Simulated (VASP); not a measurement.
# LuSe in VASP: a series of runs

LuSe is run at these levels: PBEsol; tasks: single point.

Program: VASP 6.6.1. These are calculated values, not measurements. Logs are shortened: lines on timing, memory, paths and dates and some standing lists are left out, and cuts for length are marked.

## (1) The cell of the first run

The structure is cubic, space group Fm-3m (No. 225). Conventional cell: a = 5.552 Å, b = 5.552 Å, c = 5.552 Å, α = 90.00°, β = 90.00°, γ = 90.00°. Lu (site symmetry m-3m) has 6 Se at 2.78 Å within 3.7 Å. Se (site symmetry m-3m) has 6 Lu at 2.78 Å within 3.7 Å.

## (2) Single point, PBEsol

Contents of INCAR:

```
PREC = Accurate
ENCUT = 520
EDIFF = 1E-7
ISMEAR = 0
SIGMA = 0.15
LREAL = False
LASPH = True
NELM = 100
ALGO = Normal
ISIF = 2
LWAVE = False
LCHARG = False
GGA = PS
NBANDS = 22
```

Contents of KPOINTS:

```
regular mesh
0
Gamma
  14 14 14
```

Contents of POSCAR:

```
LuSe
1.0
    0.0000000000      2.7757765395      2.7757765395
    2.7757765395      0.0000000000      2.7757765395
    2.7757765395      2.7757765395      0.0000000000
Lu Se
1 1
Direct
    0.5000000000      0.5000000000      0.5000000000
    0.0000000000      0.0000000000      0.0000000000
```

Potentials or basis: VASP PAW PBE potentials, release 64 (Lu, Se).

Started as:

```sh
$ cat potpaw_PBE.64/Lu/POTCAR potpaw_PBE.64/Se/POTCAR > POTCAR
$ mpirun -np 1 vasp_std > vasp.out
```

OUTCAR:

```text
PREC = Accurate
   ENCUT = 520
   EDIFF = 1E-7
   ISMEAR = 0
   LREAL = False
   LASPH = True
   NELM = 100
   ISIF = 2
   GGA = PS

 ion  position               nearest neighbor table
   1  0.500  0.500  0.500-   2 2.78   2 2.78   2 2.78   2 2.78   2 2.78   2 2.78
   2  0.000  0.000  0.000-   1 2.78   1 2.78   1 2.78   1 2.78   1 2.78   1 2.78

  LATTYP: Found a face centered cubic cell.
 ALAT       =     5.5515530790

  Lattice vectors:

 A1 = (   0.0000000000,   2.7757765395,   2.7757765395)
 A2 = (   2.7757765395,   0.0000000000,   2.7757765395)
 A3 = (   2.7757765395,   2.7757765395,   0.0000000000)

Analysis of symmetry for initial positions (statically):
=====================================================================
 Subroutine PRICEL returns:
 Original cell was already a primitive cell.

 Routine SETGRP: Setting up the symmetry group for a
 face centered cubic supercell.

 Subroutine GETGRP returns: Found 48 space group operations
 (whereof 48 operations were pure point group operations)
 out of a pool of 48 trial point group operations.

The static configuration has the point symmetry O_h .

Analysis of symmetry for dynamics (positions and initial velocities):
=====================================================================
 Subroutine PRICEL returns:
 Original cell was already a primitive cell.

 Routine SETGRP: Setting up the symmetry group for a
 face centered cubic supercell.

 Subroutine GETGRP returns: Found 48 space group operations
 (whereof 48 operations were pure point group operations)
 out of a pool of 48 trial point group operations.

The dynamic configuration has the point symmetry O_h .

 Subroutine INISYM returns: Found 48 space group operations
 (whereof 48 operations are pure point group operations),
 and found     1 'primitive' translations

----------------------------------------------------------------------------------------

                                     Primitive cell

  volume of cell :      42.7744

  direct lattice vectors                    reciprocal lattice vectors
     0.000000000  2.775776539  2.775776539    -0.180129774  0.180129774  0.180129774
     2.775776539  0.000000000  2.775776539     0.180129774 -0.180129774  0.180129774
     2.775776539  2.775776539  0.000000000     0.180129774  0.180129774 -0.180129774

  length of vectors
     3.925540828  3.925540828  3.925540828     0.311993920  0.311993920  0.311993920

  position of ions in fractional coordinates (direct lattice)
     0.500000000  0.500000000  0.500000000
     0.000000000  0.000000000  0.000000000

  ion indices of the primitive-cell ions
   primitive index   ion index
                 1           1
                 2           2

----------------------------------------------------------------------------------------

 KPOINTS: regular mesh

Automatic generation of k-mesh.
 Grid dimensions read from file:
 generate k-points for:   14   14   14

 Generating k-lattice:

  Cartesian coordinates                     Fractional coordinates (reciprocal lattice)
    -0.012866412  0.012866412  0.012866412     0.071428571  0.000000000  0.000000000
     0.012866412 -0.012866412  0.012866412     0.000000000  0.071428571  0.000000000
     0.012866412  0.012866412 -0.012866412     0.000000000  0.000000000  0.071428571

  Length of vectors
     0.022285280  0.022285280  0.022285280

  Shift w.r.t. Gamma in fractional coordinates (k-lattice)
     0.000000000  0.000000000  0.000000000

 Subroutine IBZKPT returns following result:
 ===========================================

 Found    104 irreducible k-points:

 Following reciprocal coordinates:
            Coordinates               Weight
  0.000000  0.000000  0.000000      1.000000
  0.071429  0.000000  0.000000      8.000000
  0.142857  0.000000  0.000000      8.000000
  0.214286  0.000000  0.000000      8.000000
  0.285714  0.000000  0.000000      8.000000
  0.357143  0.000000  0.000000      8.000000
[... 16 lines left out ...]
  0.214286  0.142857  0.000000     24.000000
  0.285714  0.142857  0.000000     24.000000
 [... further k-points ...]
   k-points           NKPTS =    104   k-points in BZ     NKDIM =    104   number of bands    NBANDS=     22
   number of dos      NEDOS =    301   number of ions     NIONS =      2
   total plane-waves  NPLWV =  27000
   dimension x,y,z NGX =    30 NGY =   30 NGZ =   30
   dimension x,y,z NGXF=    60 NGYF=   60 NGZF=   60
   ions per type =               1   1
   NGX,Y,Z   is equivalent  to a cutoff of  12.70, 12.70, 12.70 a.u.
   NGXF,Y,Z  is equivalent  to a cutoff of  25.41, 25.41, 25.41 a.u.
 SYSTEM =  unknown system
   PREC   = accura    normal or accurate (medium, high low for compatibility)
   ISTART =      0    job   : 0-new  1-cont  2-samecut
   ICHARG =      2    charge: 1-file 2-atom 10-const
   ISPIN  =      1    spin polarized calculation?
   LNONCOLLINEAR =      F non collinear calculations
   LSORBIT =      F    spin-orbit coupling
   LASPH  =      T    aspherical Exc in radial PAW
   ENCUT  =  520.0 eV  38.22 Ry    6.18 a.u.   7.30  7.30  7.30*2*pi/ulx,y,z
   NELM   =    100;   NELMIN=  2; NELMDL= -5     # of ELM steps
   EDIFF  = 0.1E-06   stopping-criterion for ELM
   LREAL  =      F    real-space projection
   EDIFFG = 0.1E-05   stopping-criterion for IOM
   NSW    =      0    number of steps for IOM
   IBRION =     -1    ionic relax: 0-MD 1-quasi-New 2-CG
   NFREE  =      0    steps in history (QN), initial steepest desc. (CG)
   ISIF   =      2    stress and relaxation
   ISYM   =      2    0-nonsym 1-usesym 2-fastsym
   POTIM  = 0.5000    time-step for ionic-motion
   TEBEG  =    0.0;   TEEND  =   0.0 temperature during run
   PSTRESS=    0.0 pullay stress
   NELECT =      31.0000    total number of electrons
   NUPDOWN=      -1.0000    fix difference up-down
   EMIN   =  10.00;   EMAX   =-10.00  energy-range for DOS
   EFERMI =   0.00;   METHOD = LEGACY
   ISMEAR =     0;   SIGMA  =   0.15  broadening in eV -4-tet -1-fermi 0-gaus
   EFERMI_NEDOS =   21; number of points for ismear=-14 and -15
   IALGO  =     38    algorithm
   IMIX   =      4    mixing-type and parameters
     AMIX     =   0.40;   BMIX     =  1.00
     AMIX_MAG =   1.60;   BMIX_MAG =  1.00
  volume/ion in A,a.u.               =      21.39       144.33
  Fermi-wavevector in a.u.,A,eV,Ry     =   1.470509  2.778858 29.421177  2.162395
  Thomas-Fermi vector in A             =   2.585757
   LORBIT       =      0    0 simple, 1 ext, 2 COOP (PROOUT), +10 PAW based schemes
   GGA     = PS    functional components
   LHFCALC =     F    Hartree Fock is set to
   AEXX    =    0.0000 exact exchange contribution
   IVDW    =     0    specifies the selected vdW correction
   LEPSILON=     F    determine dielectric tensor
   LRPA    =     F    only Hartree local field effects (RPA)
 non-spin polarized calculation
 Gauss-broadening in eV      SIGMA  =   0.15
  energy-cutoff  :      520.00
  volume of cell :       42.77
 maximum number of plane-waves:      1173
 NGX is ok and might be reduce to    30
   NGX = 15   NGY = 15   NGZ = 15

 number of electron      30.9999991 magnetization

 Free energy of the ion-electron system (eV)
  ---------------------------------------------------
  ext. energy  EPLUGINS =         0.00000000
  ---------------------------------------------------
  free energy    TOTEN  =       -12.03572516 eV

  energy without entropy =      -12.02435582  energy(sigma->0) =      -12.03004049

 E-fermi :   5.8179     XC(G=0): -11.3150

 val. band max:        5.7806598495   @ k =  -0.0714   0.0714   0.0000
 cond. band min:       5.8240435262   @ k =   0.3571   0.1429   0.0714
 fundamental gap:      0.0433836766
 Fermi energy:         5.8179072366

 k-point     1 :       0.0000    0.0000    0.0000
  band No.  band energies     occupation
      1     -51.4626      2.00000
      2     -22.1326      2.00000
      3     -22.1326      2.00000
      4     -22.1326      2.00000
      5     -10.0866      2.00000
      6      -0.3662      2.00000
[... 14 lines left out ...]
     21       6.5078      0.00000
     22      12.3513      0.00000

 k-point     2 :       0.0714    0.0000    0.0000
  band No.  band energies     occupation
      1     -51.4623      2.00000
      2     -22.1433      2.00000
      3     -22.1334      2.00000
      4     -22.1334      2.00000
      5     -10.0303      2.00000
      6      -0.3773      2.00000
[... 14 lines left out ...]
     21       6.7877      0.00000
     22      12.5976      0.00000

 k-point     3 :       0.1429    0.0000    0.0000
  band No.  band energies     occupation
      1     -51.4615      2.00000
      2     -22.1728      2.00000
      3     -22.1356      2.00000
      4     -22.1356      2.00000
      5      -9.8687      2.00000
      6      -0.4183      2.00000
[... 14 lines left out ...]
     21       7.6897      0.00000
     22      13.2522      0.00000

 k-point     4 :       0.2143    0.0000    0.0000
  band No.  band energies     occupation
      1     -51.4604      2.00000
      2     -22.2149      2.00000
      3     -22.1387      2.00000
      4     -22.1387      2.00000
      5      -9.6228      2.00000
      6      -0.5330      2.00000
[... 14 lines left out ...]
     21       8.8562      0.00000
     22      13.7432      0.00000

 k-point     5 :       0.2857    0.0000    0.0000
  band No.  band energies     occupation
      1     -51.4592      2.00000
      2     -22.2609      2.00000
      3     -22.1421      2.00000
      4     -22.1421      2.00000
      5      -9.3289      2.00000
      6      -0.8744      2.00000
[... 417 lines left out ...]
 k-point    22 :       0.1429    0.1429    0.0000
  band No.  band energies     occupation
      1     -51.4612      2.00000
      2     -22.1688      2.00000
      3     -22.1447      2.00000
      4     -22.1447      2.00000
      5      -9.8162      2.00000
      6      -0.4211      2.00000
[... 14 lines left out ...]
     21       9.3651      0.00000
     22      13.5487      0.00000

 k-point    23 :       0.2143    0.1429    0.0000
  band No.  band energies     occupation
      1     -51.4604      2.00000
      2     -22.1952      2.00000
      3     -22.1503      2.00000
      4     -22.1478      2.00000
      5      -9.6575      2.00000
      6      -0.4857      2.00000
[... 14 lines left out ...]
     21      10.4490      0.00000
     22      14.1516      0.00000

 k-point    24 :       0.2857    0.1429    0.0000
  band No.  band energies     occupation
      1     -51.4593      2.00000
      2     -22.2324      2.00000
      3     -22.1552      2.00000
      4     -22.1509      2.00000
      5      -9.4376      2.00000
      6      -0.6598      2.00000
[... 14 lines left out ...]
     21      11.2815      0.00000
     22      13.4516      0.00000

 [... further k-points ...]
[... 5 lines left out ...]
  --------------------------------------------------------------------------------------
  -------------------------------------------------------------------------------------
  Total        0.1235784      0.1235784      0.1235784      0.0000000      0.0000000      0.0000000
  in kB        4.6288143      4.6288143      4.6288143      0.0000000      0.0000000      0.0000000
  external PRESSURE =       4.6288143 kB  Pullay stress =       0.0000000 kB

 VOLUME and BASIS-vectors are now :
 -----------------------------------------------------------------------------
  energy-cutoff  :      520.00
  volume of cell :       42.77
      direct lattice vectors                 reciprocal lattice vectors
     0.000000000  2.775776539  2.775776539    -0.180129774  0.180129774  0.180129774
     2.775776539  0.000000000  2.775776539     0.180129774 -0.180129774  0.180129774
     2.775776539  2.775776539  0.000000000     0.180129774  0.180129774 -0.180129774

 POSITION                                       TOTAL-FORCE (eV/Angst)
 -----------------------------------------------------------------------------------
      2.77578      2.77578      2.77578         0.000000      0.000000     -0.000000
      0.00000      0.00000      0.00000        -0.000000      0.000000      0.000000
 -----------------------------------------------------------------------------------
    total drift:                                0.000000     -0.000000      0.000000

  FREE ENERGIE OF THE ION-ELECTRON SYSTEM (eV)
  ---------------------------------------------------
  free  energy   TOTEN  =       -12.0357251589 eV

  energy  without entropy=      -12.0243558221  energy(sigma->0) =      -12.03004049
```

Run time: 57 s. Hardware: 1 thread of AMD EPYC 9R45 (Zen 5), shared host; peak memory 0.23 GiB.

What came out:

| Quantity | Value |
| --- | --- |
| Free energy | -12.0357 eV |
| Pressure | 0.5 GPa |

Caveat: the PAW data sets were made with another functional, which shifts forces and pressure a little; spin-orbit coupling is left out, which moves the levels of the heavy elements.

(Continued in part 2 of 3.)
